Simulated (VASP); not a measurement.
Computed with r2SCAN meta-GGA, VASP's PBE PAW potentials (set 64) (plane waves; VASP).

The input files of a VASP run:

POSCAR:
```
SnO
1
    2.6966243971    -2.6967592420     0.0000000000
    2.6966243971     2.6967592420     0.0000000000
    0.0000000000     0.0000000000     9.8522789059
Sn O
4 4
Direct
  0.7453039598   0.2546960402   0.8668784634
  0.2546960402   0.7453039598   0.1331215366
  0.7546960402   0.2453039598   0.3668784634
  0.2453039598   0.7546960402   0.6331215366
  0.2547904111   0.2452095889   0.2500000000
  0.7452095889   0.7547904111   0.7500000000
  0.2452095889   0.2547904111   0.7500000000
  0.7547904111   0.7452095889   0.2500000000
```

KPOINTS:
```
kpoints
0
Gamma
  7 7 3
```

**KPOINTS_OPT**
```
k-points along high-symmetry lines
5
Line-mode
Reciprocal
  0.000000   0.000000   0.000000 ! GAMMA
 -0.500000   0.500000   0.000000 ! Y

 -0.500000   0.500000   0.000000 ! Y
 -0.499838   0.500162   0.000000 ! C_0

  0.499838   0.499838   0.000000 ! SIGMA_0
  0.000000   0.000000   0.000000 ! GAMMA

  0.000000   0.000000   0.000000 ! GAMMA
  0.000000   0.000000   0.500000 ! Z

  0.000000   0.000000   0.500000 ! Z
  0.499838   0.499838   0.500000 ! A_0

 -0.499838   0.500162   0.500000 ! E_0
 -0.500000   0.500000   0.500000 ! T

 -0.500000   0.500000   0.500000 ! T
 -0.500000   0.500000   0.000000 ! Y

  0.000000   0.000000   0.000000 ! GAMMA
  0.000000   0.500000   0.000000 ! S

  0.000000   0.500000   0.000000 ! S
  0.000000   0.500000   0.500000 ! R

  0.000000   0.500000   0.500000 ! R
  0.000000   0.000000   0.500000 ! Z

  0.000000   0.000000   0.500000 ! Z
 -0.500000   0.500000   0.500000 ! T
```

INCAR:
```
ALGO=Normal
EDIFF=1E-7
ENCUT=520
ISIF=2
ISMEAR=-5
LASPH=.TRUE.
LCHARG=.FALSE.
LEFG=.TRUE.
LMAXMIX=4
LMIXTAU=.TRUE.
LORBIT=11
LREAL=.FALSE.
LWAVE=.FALSE.
METAGGA=R2SCAN
NEDOS=601
NELM=100
PREC=Accurate
SYSTEM=SnO
```

POTCAR, in this order: Sn_d O (PBE.64 set). Program: vasp_std.

What VASP printed:

### OSZICAR
```
       N       E                     dE             d eps       ncg     rms          rms(c)
DAV:   1     0.100010652828E+04    0.10001E+04   -0.39474E+04  3360   0.261E+03
DAV:   2     0.680604078895E+02   -0.93205E+03   -0.89548E+03  3136   0.757E+02
DAV:   3    -0.140245207470E+03   -0.20831E+03   -0.19948E+03  3584   0.265E+02
DAV:   4    -0.157668317701E+03   -0.17423E+02   -0.17178E+02  3600   0.804E+01
DAV:   5    -0.158322453455E+03   -0.65414E+00   -0.65337E+00  3496   0.162E+01    0.155E+01
DAV:   6    -0.143151563475E+03    0.15171E+02   -0.24308E+01  4456   0.495E+01    0.628E+00
DAV:   7    -0.135694819730E+03    0.74567E+01   -0.51921E+00  3552   0.123E+01    0.394E+00
DAV:   8    -0.140143773790E+03   -0.44490E+01   -0.17895E+00  3928   0.123E+01    0.150E+00
DAV:   9    -0.132098415231E+03    0.80454E+01   -0.15831E+00  3640   0.110E+01    0.126E+00
DAV:  10    -0.133318219077E+03   -0.12198E+01   -0.92809E-01  3464   0.482E+00    0.539E-01
DAV:  11    -0.133411513611E+03   -0.93295E-01   -0.45445E-02  4320   0.127E+00    0.476E-01
DAV:  12    -0.133712192178E+03   -0.30068E+00   -0.11641E-01  3568   0.248E+00    0.257E-01
DAV:  13    -0.133763911470E+03   -0.51719E-01   -0.80118E-02  3632   0.207E+00    0.266E-01
DAV:  14    -0.133787278437E+03   -0.23367E-01   -0.33197E-02  3200   0.132E+00    0.241E-01
DAV:  15    -0.133788737509E+03   -0.14591E-02   -0.79826E-04  3992   0.162E-01    0.246E-01
DAV:  16    -0.133786054139E+03    0.26834E-02   -0.17308E-04  3552   0.901E-02    0.264E-01
DAV:  17    -0.133804453102E+03   -0.18399E-01   -0.11850E-02  4552   0.921E-01    0.139E-01
DAV:  18    -0.133806851530E+03   -0.23984E-02   -0.18759E-03  3456   0.276E-01    0.124E-01
DAV:  19    -0.133808464668E+03   -0.16131E-02   -0.15994E-03  3352   0.215E-01    0.497E-02
DAV:  20    -0.133808457710E+03    0.69583E-05   -0.29821E-04  4528   0.873E-02    0.234E-02
DAV:  21    -0.133808504816E+03   -0.47106E-04   -0.89709E-05  3384   0.598E-02    0.239E-02
DAV:  22    -0.133808507787E+03   -0.29710E-05   -0.12937E-05  4568   0.277E-02    0.224E-02
DAV:  23    -0.133808550282E+03   -0.42495E-04   -0.46131E-05  3176   0.403E-02    0.162E-02
DAV:  24    -0.133808551995E+03   -0.17124E-05   -0.26414E-06  3808   0.145E-02    0.136E-02
DAV:  25    -0.133808554307E+03   -0.23123E-05   -0.55224E-07  2552   0.853E-03    0.118E-02
DAV:  26    -0.133808554158E+03    0.14877E-06   -0.42879E-06  3752   0.161E-02    0.509E-03
DAV:  27    -0.133808554381E+03   -0.22226E-06   -0.65039E-07  3336   0.627E-03    0.383E-03
DAV:  28    -0.133808554523E+03   -0.14256E-06   -0.11914E-07  2072   0.586E-03    0.304E-03
DAV:  29    -0.133808554909E+03   -0.38611E-06   -0.43327E-07  2720   0.601E-03    0.271E-03
DAV:  30    -0.133808554986E+03   -0.77063E-07   -0.23777E-07  2336   0.430E-03
   1 F= -.13380855E+03 E0= -.13380855E+03  d E =0.000000E+00
       N       E                     dE             ncg
       N       E                     dE             ncg
```

### OUTCAR
```
------------------------ aborting loop because EDIFF is reached ----------------------------------------
  FORCE on cell =-STRESS in cart. coord.  units (eV):
  Direction    XX          YY          ZZ          XY          YZ          ZX
  --------------------------------------------------------------------------------------
  Total       -0.0020410     -0.0020969     -0.0252372      0.0000000      0.0000000      0.0000000
  in kB       -0.0228204     -0.0234459     -0.2821776      0.0000000      0.0000000      0.0000000
  external PRESSURE =      -0.1094813 kB  Pullay stress =       0.0000000 kB
  volume of cell :      143.29
      direct lattice vectors                 reciprocal lattice vectors
     2.696624397 -2.696759242  0.000000000     0.185416998 -0.185407727  0.000000000
     2.696624397  2.696759242  0.000000000     0.185416998  0.185407727  0.000000000
     0.000000000  0.000000000  9.852278906     0.000000000  0.000000000  0.101499360
 POSITION                                       TOTAL-FORCE (eV/Angst)
 -----------------------------------------------------------------------------------
      2.69662     -1.32305      8.54073         0.000000     -0.011591      0.010585
      2.69662      1.32305      1.31155         0.000000      0.011591     -0.010585
      2.69662     -1.37371      3.61459         0.000000      0.011591      0.010585
      2.69662      1.37371      6.23769         0.000000     -0.011591     -0.010585
      1.34831     -0.02584      2.46307         0.000000      0.014917      0.000000
      4.04494      0.02584      7.38921         0.000000     -0.014917      0.000000
      1.34831      0.02584      7.38921         0.000000     -0.014917      0.000000
      4.04494     -0.02584      2.46307         0.000000      0.014917     -0.000000
 -----------------------------------------------------------------------------------
    total drift:                                0.000000      0.000000     -0.000000
  FREE ENERGIE OF THE ION-ELECTRON SYSTEM (eV)
  ---------------------------------------------------
  free  energy   TOTEN  =      -133.8085549864 eV

  energy  without entropy=     -133.8085549864  energy(sigma->0) =     -133.80855499

 total charge

# of ion       s       p       d       tot
------------------------------------------
    1        1.224   0.806  10.073  12.104
    2        1.224   0.806  10.073  12.104
    3        1.224   0.806  10.073  12.104
    4        1.224   0.806  10.073  12.104
    5        1.578   3.468   0.000   5.047
    6        1.578   3.468   0.000   5.047
    7        1.578   3.468   0.000   5.047
    8        1.578   3.468   0.000   5.047
--------------------------------------------------
tot         11.209  17.099  40.293  68.601

 Electric field gradients after diagonalization (V/A^2)
 (convention: |V_zz| > |V_xx| > |V_yy|)
----------------------------------------------------------------------
 ion       V_xx      V_yy      V_zz     asymmetry (V_yy - V_xx)/ V_zz
----------------------------------------------------------------------
   1      93.391    93.266  -186.658       0.001
   2      93.391    93.266  -186.658       0.001
   3      93.391    93.266  -186.658       0.001
   4      93.391    93.266  -186.658       0.001
   5      -0.871    -0.738     1.609       0.082
   6      -0.871    -0.738     1.609       0.082
   7      -0.871    -0.738     1.609       0.082
   8      -0.871    -0.738     1.609       0.082
```
(Selected blocks of OUTCAR.)

### OUTCAR
```
 val. band max:        6.8770945738   @ k =   0.0000   0.0000   0.0000

 cond. band min:       7.4357426625   @ k =  -0.4286   0.4286   0.0000


 Fermi energy:         6.8878110165

 k-point     1 :       0.0000    0.0000    0.0000
  band No.  band energies     occupation
      1     -16.0252      2.00000
      2     -16.0117      2.00000
      3     -15.4955      2.00000
      4     -15.4815      2.00000
      5     -15.4658      2.00000
      6     -15.4656      2.00000
      7     -15.4349      2.00000
      8     -15.4347      2.00000
      9     -15.4216      2.00000
     10     -15.4074      2.00000
     11     -15.4008      2.00000
     12     -15.3975      2.00000
     13     -15.3837      2.00000
     14     -15.3780      2.00000
     15     -15.3779      2.00000
     16     -15.3756      2.00000
     17     -15.3753      2.00000
     18     -15.3695      2.00000
     19     -15.3423      2.00000
     20     -15.3421      2.00000
     21     -14.5896      2.00000
     22     -14.5567      2.00000
     23     -11.9201      2.00000
     24     -11.9196      2.00000
     25      -2.5358      2.00000
     26      -1.0929      2.00000
     27       0.0338      2.00000
     28       0.2455      2.00000
     29       0.2456      2.00000
     30       0.3414      2.00000
     31       0.3415      2.00000
     32       2.9974      2.00000
     33       3.0515      2.00000
     34       3.3422      2.00000
     35       3.3430      2.00000
     36       3.3567      2.00000
     37       3.3573      2.00000
     38       3.6592      2.00000
     39       4.3880      2.00000
     40       6.8771      2.00000
     41       8.8694      0.00000
     42       9.2256      0.00000
     43      10.1420      0.00000
     44      10.1424      0.00000
     45      10.7507      0.00000
     46      11.3144      0.00000
     47      11.8588      0.00000
     48      11.8595      0.00000

 k-point     2 :       0.1429   -0.0000    0.0000
  band No.  band energies     occupation
...
```

The band edges printed above are those of the 7×7×3 mesh, which misses the conduction band minimum at Y (-0.5, 0.5, 0). On the band path it lies at 7.2179 eV, so the gap is 0.34 eV (indirect, GAMMA to Y), smaller than the printed edges suggest.

Unless said otherwise, spin-orbit coupling is left out, though it shifts the bands of the heavy elements here.

The structure comes from a computed database's SnO entry (Cmce); how it stands against other phases isn't given here. It was relaxed first, which changed the volume by -6 %.
